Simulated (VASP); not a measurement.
# PbSe (Fm-3m) in VASP: notebook

Runs on PbSe. Level: r2SCAN. Tasks: single point, relaxation of cell and atoms.

Program: VASP 6.6.1. These are calculated values, not measurements. Logs are shortened: lines on timing, memory, paths and dates and some standing lists are left out, and cuts for length are marked.

## 1. The cell of the first run

The structure is cubic, space group Fm-3m (No. 225). The conventional cell has a = 6.177 Å, b = 6.177 Å, c = 6.177 Å, α = 90.00°, β = 90.00°, γ = 90.00°. Se (site symmetry m-3m) has 6 Pb at 3.09 Å as nearest neighbours. Pb (site symmetry m-3m) is surrounded by 6 Se at 3.09 Å.

The cell was built by a generator and needn't be a form met in nature.

## 2. Single point, r2SCAN (cell and atoms relaxed tightly for phonons)

POSCAR reads:

```
PbSe
1.0
    0.0000000000      3.0887023307      3.0887023307
    3.0887023307      0.0000000000      3.0887023307
    3.0887023307      3.0887023307      0.0000000000
Se Pb
1 1
Direct
    0.0000000000      0.0000000000      0.0000000000
    0.5000000000      0.5000000000      0.5000000000
```

INCAR.step1 reads:

```
SYSTEM = PbSe
PREC = Accurate
ENCUT = 520
ISMEAR = 0
SIGMA = 0.01
LREAL = .False.
LASPH = .True.
NELM = 100
NBANDS = 17
GGA = PE
ALGO = Normal
EDIFF = 1E-4
LWAVE = .True.
LCHARG = .False.
```

INCAR.step2 reads:

```
SYSTEM = PbSe
PREC = Accurate
ENCUT = 520
EDIFF = 1E-7
ISMEAR = 0
SIGMA = 0.01
LREAL = .False.
LASPH = .True.
NELM = 100
ALGO = Normal
ISIF = 2
LWAVE = .False.
LCHARG = .True.
METAGGA = R2SCAN
LMIXTAU = .True.
LELF = .True.
LVHAR = .True.
NBANDS = 17
ISTART = 1
```

KPOINTS reads:

```
Automatic mesh
0
Gamma
  8 8 8
  0 0 0
```

Potentials or basis: VASP PAW PBE potentials, release 64 (Se, Pb_d).

Command:

```sh
> cat potpaw_PBE.64/Se/POTCAR potpaw_PBE.64/Pb_d/POTCAR > POTCAR
> cp INCAR.step1 INCAR
> mpirun -np 1 vasp_std > vasp.out
> cp INCAR.step2 INCAR
> mpirun -np 1 vasp_std > vasp.out
```

OUTCAR:

```text
SYSTEM = PbSe
   PREC = Accurate
   ENCUT = 520
   EDIFF = 1E-7
   ISMEAR = 0
   LREAL = .False.
   LASPH = .True.
   NELM = 100
   ISIF = 2
   METAGGA = R2SCAN
   ISTART = 1

 ion  position               nearest neighbor table
   1  0.000  0.000  0.000-   2 3.09   2 3.09   2 3.09   2 3.09   2 3.09   2 3.09
   2  0.500  0.500  0.500-   1 3.09   1 3.09   1 3.09   1 3.09   1 3.09   1 3.09

  LATTYP: Found a face centered cubic cell.
 ALAT       =     6.1774046614

  Lattice vectors:

 A1 = (   0.0000000000,   3.0887023307,   3.0887023307)
 A2 = (   3.0887023307,   0.0000000000,   3.0887023307)
 A3 = (   3.0887023307,   3.0887023307,   0.0000000000)

Analysis of symmetry for initial positions (statically):
=====================================================================
 Subroutine PRICEL returns:
 Original cell was already a primitive cell.

 Routine SETGRP: Setting up the symmetry group for a
 face centered cubic supercell.

 Subroutine GETGRP returns: Found 48 space group operations
 (whereof 48 operations were pure point group operations)
 out of a pool of 48 trial point group operations.

The static configuration has the point symmetry O_h .

Analysis of symmetry for dynamics (positions and initial velocities):
=====================================================================
 Subroutine PRICEL returns:
 Original cell was already a primitive cell.

 Routine SETGRP: Setting up the symmetry group for a
 face centered cubic supercell.

 Subroutine GETGRP returns: Found 48 space group operations
 (whereof 48 operations were pure point group operations)
 out of a pool of 48 trial point group operations.

The dynamic configuration has the point symmetry O_h .

 Subroutine INISYM returns: Found 48 space group operations
 (whereof 48 operations are pure point group operations),
 and found     1 'primitive' translations

----------------------------------------------------------------------------------------

                                     Primitive cell

  volume of cell :      58.9329

  direct lattice vectors                    reciprocal lattice vectors
     0.000000000  3.088702331  3.088702331    -0.161880281  0.161880281  0.161880281
     3.088702331  0.000000000  3.088702331     0.161880281 -0.161880281  0.161880281
     3.088702331  3.088702331  0.000000000     0.161880281  0.161880281 -0.161880281

  length of vectors
     4.368084726  4.368084726  4.368084726     0.280384871  0.280384871  0.280384871

  position of ions in fractional coordinates (direct lattice)
     0.000000000  0.000000000  0.000000000
     0.500000000  0.500000000  0.500000000

  ion indices of the primitive-cell ions
   primitive index   ion index
                 1           1
                 2           2

----------------------------------------------------------------------------------------

 KPOINTS: Automatic mesh

Automatic generation of k-mesh.
 Grid dimensions read from file:
 generate k-points for:    8    8    8

 Generating k-lattice:

  Cartesian coordinates                     Fractional coordinates (reciprocal lattice)
    -0.020235035  0.020235035  0.020235035     0.125000000  0.000000000  0.000000000
     0.020235035 -0.020235035  0.020235035     0.000000000  0.125000000  0.000000000
     0.020235035  0.020235035 -0.020235035     0.000000000  0.000000000  0.125000000

  Length of vectors
     0.035048109  0.035048109  0.035048109

  Shift w.r.t. Gamma in fractional coordinates (k-lattice)
     0.000000000  0.000000000  0.000000000

 Subroutine IBZKPT returns following result:
 ===========================================

 Found     29 irreducible k-points:

 Following reciprocal coordinates:
            Coordinates               Weight
  0.000000  0.000000  0.000000      1.000000
  0.125000  0.000000  0.000000      8.000000
  0.250000  0.000000  0.000000      8.000000
  0.375000  0.000000  0.000000      8.000000
  0.500000  0.000000  0.000000      4.000000
  0.125000  0.125000  0.000000      6.000000
[... 16 lines left out ...]
  0.500000  0.250000  0.125000     48.000000
 -0.375000  0.250000  0.125000     24.000000
 [... further k-points ...]
   k-points           NKPTS =     29   k-points in BZ     NKDIM =     29   number of bands    NBANDS=     17
   number of dos      NEDOS =    301   number of ions     NIONS =      2
   total plane-waves  NPLWV =  32768
   dimension x,y,z NGX =    32 NGY =   32 NGZ =   32
   dimension x,y,z NGXF=    64 NGYF=   64 NGZF=   64
   ions per type =               1   1
   NGX,Y,Z   is equivalent  to a cutoff of  12.18, 12.18, 12.18 a.u.
   NGXF,Y,Z  is equivalent  to a cutoff of  24.36, 24.36, 24.36 a.u.
 SYSTEM =  PbSe
   PREC   = accura    normal or accurate (medium, high low for compatibility)
   ISTART =      1    job   : 0-new  1-cont  2-samecut
   ICHARG =      0    charge: 1-file 2-atom 10-const
   ISPIN  =      1    spin polarized calculation?
   LNONCOLLINEAR =      F non collinear calculations
   LSORBIT =      F    spin-orbit coupling
   LASPH  =      T    aspherical Exc in radial PAW
   ENCUT  =  520.0 eV  38.22 Ry    6.18 a.u.   8.12  8.12  8.12*2*pi/ulx,y,z
   NELM   =    100;   NELMIN=  2; NELMDL=  0     # of ELM steps
   EDIFF  = 0.1E-06   stopping-criterion for ELM
   LREAL  =      F    real-space projection
   EDIFFG = 0.1E-05   stopping-criterion for IOM
   NSW    =      0    number of steps for IOM
   IBRION =     -1    ionic relax: 0-MD 1-quasi-New 2-CG
   NFREE  =      0    steps in history (QN), initial steepest desc. (CG)
   ISIF   =      2    stress and relaxation
   ISYM   =      2    0-nonsym 1-usesym 2-fastsym
   POTIM  = 0.5000    time-step for ionic-motion
   TEBEG  =    0.0;   TEEND  =   0.0 temperature during run
   PSTRESS=    0.0 pullay stress
   NELECT =      20.0000    total number of electrons
   NUPDOWN=      -1.0000    fix difference up-down
   EMIN   =  10.00;   EMAX   =-10.00  energy-range for DOS
   EFERMI =   0.00;   METHOD = LEGACY
   ISMEAR =     0;   SIGMA  =   0.01  broadening in eV -4-tet -1-fermi 0-gaus
   EFERMI_NEDOS =   21; number of points for ismear=-14 and -15
   IALGO  =     38    algorithm
   IMIX   =      4    mixing-type and parameters
     AMIX     =   0.40;   BMIX     =  1.00
     AMIX_MAG =   1.60;   BMIX_MAG =  1.00
  volume/ion in A,a.u.               =      29.47       198.85
  Fermi-wavevector in a.u.,A,eV,Ry     =   1.141911  2.157898 17.741451  1.303960
  Thomas-Fermi vector in A             =   2.278610
   LORBIT       =      0    0 simple, 1 ext, 2 COOP (PROOUT), +10 PAW based schemes
   METAGGA = R2SCAN    functional components
   LHFCALC =     F    Hartree Fock is set to
   AEXX    =    0.0000 exact exchange contribution
   IVDW    =     0    specifies the selected vdW correction
   LEPSILON=     F    determine dielectric tensor
   LRPA    =     F    only Hartree local field effects (RPA)
 non-spin polarized calculation
 Gauss-broadening in eV      SIGMA  =   0.01
  energy-cutoff  :      520.00
  volume of cell :       58.93
 maximum number of plane-waves:      1604
   NGX = 17   NGY = 17   NGZ = 17

 number of electron      19.9999993 magnetization

 Free energy of the ion-electron system (eV)
  ---------------------------------------------------
  ext. energy  EPLUGINS =         0.00000000
  ---------------------------------------------------
  free energy    TOTEN  =       -71.93937580 eV

  energy without entropy =      -71.93937580  energy(sigma->0) =      -71.93937580

 E-fermi :   4.6809     XC(G=0):  -9.9330

 val. band max:        4.5562800695   @ k =   0.5000   0.0000   0.0000
 cond. band min:       5.2264373264   @ k =   0.5000   0.0000   0.0000
 fundamental gap:      0.6701572568
 Fermi energy:         4.6809394489

 k-point     1 :       0.0000    0.0000    0.0000
  band No.  band energies     occupation
      1     -12.8456      2.00000
      2     -12.8456      2.00000
      3     -12.8456      2.00000
      4     -12.8409      2.00000
      5     -12.8409      2.00000
      6      -9.3332      2.00000
[... 9 lines left out ...]
     16      11.5955      0.00000
     17      13.2841      0.00000

 k-point     2 :       0.1250    0.0000    0.0000
  band No.  band energies     occupation
      1     -12.8457      2.00000
      2     -12.8457      2.00000
      3     -12.8451      2.00000
      4     -12.8399      2.00000
      5     -12.8399      2.00000
      6      -9.2164      2.00000
[... 9 lines left out ...]
     16      11.9393      0.00000
     17      14.3397      0.00000

 k-point     3 :       0.2500    0.0000    0.0000
  band No.  band energies     occupation
      1     -12.8535      2.00000
      2     -12.8535      2.00000
      3     -12.8439      2.00000
      4     -12.8300      2.00000
      5     -12.8300      2.00000
      6      -8.8975      2.00000
[... 9 lines left out ...]
     16      12.8190      0.00000
     17      16.2414      0.00000

 k-point     4 :       0.3750    0.0000    0.0000
  band No.  band energies     occupation
      1     -12.8616      2.00000
      2     -12.8616      2.00000
      3     -12.8429      2.00000
      4     -12.8197      2.00000
      5     -12.8197      2.00000
      6      -8.4996      2.00000
[... 9 lines left out ...]
     16      14.1373      0.00000
     17      16.4945      0.00000
[... 343 lines left out ...]
      1     -12.8789      2.00000
      2     -12.8476      2.00000
      3     -12.8446      2.00000
      4     -12.8267      2.00000
      5     -12.8223      2.00000
      6      -8.6271      2.00000
[... 9 lines left out ...]
     16      14.6138      0.00000
     17      15.1185      0.00000

 k-point    23 :       0.5000    0.2500    0.1250
  band No.  band energies     occupation
      1     -12.8909      2.00000
      2     -12.8503      2.00000
      3     -12.8416      2.00000
      4     -12.8238      2.00000
      5     -12.8169      2.00000
      6      -8.2790      2.00000
[... 9 lines left out ...]
     16      15.0366      0.00000
     17      16.1879      0.00000

 k-point    24 :      -0.3750    0.2500    0.1250
  band No.  band energies     occupation
      1     -12.8953      2.00000
      2     -12.8533      2.00000
      3     -12.8356      2.00000
      4     -12.8270      2.00000
      5     -12.8136      2.00000
      6      -8.1105      2.00000
[... 9 lines left out ...]
     16      15.9537      0.00000
     17      16.1283      0.00000

 [... further k-points ...]
[... 5 lines left out ...]
  --------------------------------------------------------------------------------------
  -------------------------------------------------------------------------------------
  Total        0.0031853      0.0031853      0.0031853      0.0000000      0.0000000      0.0000000
  in kB        0.0865961      0.0865961      0.0865961      0.0000000      0.0000000      0.0000000
  external PRESSURE =       0.0865961 kB  Pullay stress =       0.0000000 kB

 VOLUME and BASIS-vectors are now :
 -----------------------------------------------------------------------------
  energy-cutoff  :      520.00
  volume of cell :       58.93
      direct lattice vectors                 reciprocal lattice vectors
     0.000000000  3.088702331  3.088702331    -0.161880281  0.161880281  0.161880281
     3.088702331  0.000000000  3.088702331     0.161880281 -0.161880281  0.161880281
     3.088702331  3.088702331  0.000000000     0.161880281  0.161880281 -0.161880281

 POSITION                                       TOTAL-FORCE (eV/Angst)
 -----------------------------------------------------------------------------------
      0.00000      0.00000      0.00000         0.000000      0.000000     -0.000000
      3.08870      3.08870      3.08870        -0.000000     -0.000000      0.000000
 -----------------------------------------------------------------------------------
    total drift:                                0.000000     -0.000000      0.000000

  FREE ENERGIE OF THE ION-ELECTRON SYSTEM (eV)
  ---------------------------------------------------
  free  energy   TOTEN  =       -71.9393757969 eV

  energy  without entropy=      -71.9393757969  energy(sigma->0) =      -71.93937580
```

Run time: 72 s. Hardware: 1 thread of Intel Xeon Platinum 8375C at 2.90GHz (Ice Lake), shared host; peak memory 0.2 GiB.

What came out:

```yaml
Free_energy: -71.9394 eV
Pressure: 0.0 GPa
Band_gap_on_the_k_mesh: 0.67 eV, direct
```

Levels at points of the mesh, in eV from the valence-band top:
```csv
k point,band 7,band 8,band 9,band 10,band 11,band 12,band 13,band 14
"(0.00, 0.00, 0.00)",-6.38,-1.88,-1.88,-1.88,5.00,5.00,5.00,7.04
"(0.50, 0.00, 0.00)",-8.89,-1.48,-1.48,0.00,0.67,2.00,2.00,9.07
"(0.50, 0.50, 0.00)",-7.48,-4.90,-3.19,-3.19,4.16,5.91,5.91,6.37
```

Caveat: the PAW data sets were made with another functional, which shifts forces and pressure a little; spin-orbit coupling is left out, which as a rule narrows the gap of such compounds by several tenths of an eV. A k mesh can miss the band edges.

[end of part 1 of 2]
